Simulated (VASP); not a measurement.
**KZr4S8: single point with PBEsol**

The system is KZr4S8, a slab with vacuum.

```
Zr S K
1.0
     7.36000    0.00000    0.00000
    -3.68000    6.37395    0.00000
     0.00000    0.00000   13.90000
Zr S K
4 8 1
Direct
  0.00472 0.00288 0.17160
  0.00655 0.50383 0.17926
  0.50375 0.00097 0.17864
  0.50399 0.50335 0.17887
  0.33545 0.16801 0.28361
  0.17298 0.33947 0.07407
  0.33845 0.66976 0.28503
  0.17284 0.83407 0.07392
  0.83937 0.16774 0.28361
  0.67185 0.33656 0.07740
  0.83979 0.67301 0.28381
  0.66821 0.83439 0.07387
  0.00521 0.00543 0.44120
```

The cell was built by a generator and needn't be a form met in nature.

| Item | Value |
| --- | --- |
| Program | VASP 6.6.1 |
| Task | single point |
| Functional | PBEsol |
| Potentials or basis | VASP PAW PBE potentials, release 64 (Zr_sv, S, K_sv) |
| Cutoff | 520 eV |
| k mesh | 2 × 2 × 1 |
| Occupations | fermi-dirac, width 0.05 eV |
| Spin | collinear spin, zero start |
| Starting moments | [0.0, 0.0, 0.0, 0.0, 0.0, 0.0, 0.0, 0.0, 0.0, 0.0, 0.0, 0.0, 0.0] μB |
| Dipole correction | no |
| Further INCAR settings | ALGO = Normal; EDIFF = 1e-06; NBANDS = 68 |

```yaml
Largest_force: 0.022 eV/Å
Band_gap_on_the_k_mesh: none (metal or under the smearing width)
Net_moment: 0.00 μB per cell
Valence_electrons_inside_the_program's_atomic_spheres: Zr 9.66, 9.65; S 3.75, 3.74; K 7.55
```

Forces on the atoms (eV/Å):
```
Zr   0.005 -0.004 -0.004
Zr  -0.003 -0.004 -0.002
Zr   0.004  0.008  0.006
Zr  -0.001  0.009  0.009
S   -0.005 -0.001  0.012
S    0.002  0.006 -0.019
S    0.001 -0.003  0.018
S   -0.002  0.009 -0.017
S   -0.007  0.007  0.011
S    0.000 -0.009 -0.020
S    0.000 -0.010  0.011
S    0.000  0.001 -0.018
K    0.006 -0.009  0.013
```

Levels at points of the mesh, in eV from the Fermi level:
Spin up:
```tsv
k point	band 48	band 49	band 50	band 51	band 52	band 53	band 54	band 55	band 56	band 57
(0.00, 0.00, 0.00)	-2.11	-2.10	-2.10	-1.18	-1.18	-0.04	-0.04	-0.03	0.59	0.59
(0.50, 0.00, 0.00)	-2.32	-2.04	-1.97	-1.77	-1.74	0.32	0.35	1.09	1.10	1.55
(0.00, 0.50, 0.00)	-2.32	-2.05	-1.97	-1.77	-1.74	0.32	0.35	1.09	1.10	1.55
(0.50, 0.50, 0.00)	-2.32	-2.04	-1.97	-1.77	-1.74	0.32	0.35	1.09	1.10	1.55
```
Spin down:
```
           k point  band 48  band 49  band 50  band 51  band 52  band 53  band 54  band 55  band 56  band 57
(0.00, 0.00, 0.00)    -2.11    -2.10    -2.10    -1.18    -1.18    -0.04    -0.04    -0.03     0.59     0.59
(0.50, 0.00, 0.00)    -2.32    -2.04    -1.97    -1.77    -1.74     0.32     0.35     1.09     1.10     1.55
(0.00, 0.50, 0.00)    -2.32    -2.05    -1.97    -1.77    -1.74     0.32     0.35     1.09     1.10     1.55
(0.50, 0.50, 0.00)    -2.32    -2.04    -1.97    -1.77    -1.74     0.32     0.35     1.09     1.10     1.55
```

It took 11 min on 1 thread of Intel(R) Xeon(R) Platinum 8488C (Sapphire Rapids) (shared host), peak memory 1.1 GiB.

Caveat: the k mesh is coarse (spacing up to 0.49 Å⁻¹), so the values aren't converged; the PAW data sets were made with another functional, which shifts forces and pressure a little.
